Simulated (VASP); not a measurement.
Input:

```cif
data_V2
_chemical_formula_sum 'V2'
_space_group_name_H-M_alt 'Im-3m'
_space_group_IT_number 229
_space_group_name_Hall '-I 4 2 3'
_cell_length_a 2.97817
_cell_length_b 2.97817
_cell_length_c 2.97817
_cell_angle_alpha 90.000
_cell_angle_beta 90.000
_cell_angle_gamma 90.000
loop_
_atom_site_label
_atom_site_type_symbol
_atom_site_symmetry_multiplicity
_atom_site_Wyckoff_symbol
_atom_site_fract_x
_atom_site_fract_y
_atom_site_fract_z
_atom_site_occupancy
V1 V 2 a 0.00000 0.00000 0.00000 1
```
(The calculation used a cell of 1 atom; values per cell refer to that cell.)

The numbers are results of r2SCAN meta-GGA, VASP's PBE PAW potentials (set 64) (plane waves; VASP), not measurements. Run with 480 eV cut-off, 16×16×16 Γ-centred mesh, first-order Methfessel-Paxton smearing of 0.10 eV, potentials V_sv.

Each relaxation starts from this cell, which is not relaxed at this level: it is already under a pressure of 1.6 GPa, so the volume changes are not counted from zero pressure. Other phases were not tried.

Q: The cell is relaxed at 15 GPa. What happens?

A: The volume per atom goes from 13.21 to 12.43 Å³ (-5.9 %), and the cell becomes a = 2.918 Å, b = 2.918 Å, c = 2.918 Å, α = 90.00°, β = 90.00°, γ = 90.00°, space group Im-3m.

Q: The cell is relaxed at 20 GPa. What happens?

A: The volume per atom goes from 13.21 to 12.18 Å³ (-7.8 %), and the cell becomes a = b = c = 2.8990 Å, α = β = γ = 90.00°, space group Im-3m.

Failed runs are left out, and for metals the shear rows, which the mesh's noise covers.

The compound is V in the bcc structure. The run is not spin-polarised, so no magnetic state was tried.
